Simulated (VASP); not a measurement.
# BH: screened Coulomb integrals of an active space by constrained RPA

BH, molecule in box, 2 atoms in the cell.

| Functional | Screened Coulomb integral, mean over all pairs of target states (eV) | Bare Coulomb integral, mean over all pairs (eV) | Time (s) |
|---|---|---|---|
| LDA | 9.07 | 12.22 | 16 |
| PBE | 9.13 | 12.21 | 17 |
| r2SCAN | 9.38 | 12.13 | 39 |
| PBE0 | 9.59 | 11.91 | 25 |
| HSE06 | 9.37 | 11.92 | 35 |

Limits: states of equal energy are mixed arbitrarily, so only means over all pairs are fixed, not single integrals; the molecule sits in a small periodic box, and no larger one was tried.

## Input of the first row

INCAR.step1:
```
SYSTEM = BH
  ALGO = Normal
  EDIFF = 1E-7
  ENCUT = 420
  GGA = CA
  ISMEAR = -1
  LASPH = .True.
  LCHARG = .False.
  LWAVE = .True.
  NELM = 150
  PREC = Accurate
  SIGMA = 0.02
```

INCAR.step2, as INCAR.step1 but for:
```
- ALGO = Normal
- NELM = 150
+ ALGO = Exact
+ LOPTICS = .True.
+ NBANDS = 122
+ NELM = 1
```

INCAR.step3:
```
SYSTEM = BH
  ALGO = CRPA
  ENCUT = 420
  ENCUTGW = 90
  GGA = CA
  ISMEAR = -1
  LASPH = .True.
  LCHARG = .False.
  LOCALIZED_BASIS = BLOCH
  LWAVE = .False.
  NBANDS = 124
  NCRPA_BANDS = 2 3 4
  NTARGET_STATES = 2 3 4
  PREC = Accurate
  PRECFOCK = Fast
  SIGMA = 0.02
```

KPOINTS:
```
k-points
0
Gamma
  1 1 1
```

POSCAR:
```
BH
1.0
    5.0000000000      0.0000000000      0.0000000000
    0.0000000000      5.0000000000      0.0000000000
    0.0000000000      0.0000000000      6.2300000000
B H
1 1
Direct
    0.5000000000      0.5000000000      0.4010915000
    0.5000000000      0.5000000000      0.5989085000
```

Commands (each step's output is kept before the next begins):
```
cat potpaw_LDA.64/B_GW/POTCAR potpaw_LDA.64/H_GW/POTCAR > POTCAR
cp INCAR.step1 INCAR
mpirun -np 4 vasp_std > vasp.out
cp INCAR.step2 INCAR
mpirun -np 4 vasp_std > vasp.out
cp INCAR.step3 INCAR
mpirun -np 4 vasp_std > vasp.out
```

Changes of the last row against the first:
```
(all steps)
- GGA = CA
+ GGA = PE
+ LHFCALC = True
+ HFSCREEN = 0.2
- cat potpaw_LDA.64/B_GW/POTCAR potpaw_LDA.64/H_GW/POTCAR > POTCAR
+ cat potpaw_PBE.64/B_GW/POTCAR potpaw_PBE.64/H_GW/POTCAR > POTCAR
```

VASP 6.6.1 took 16 s on 4 cores (Intel Xeon Platinum 8559C (Emerald Rapids)), a shared host.
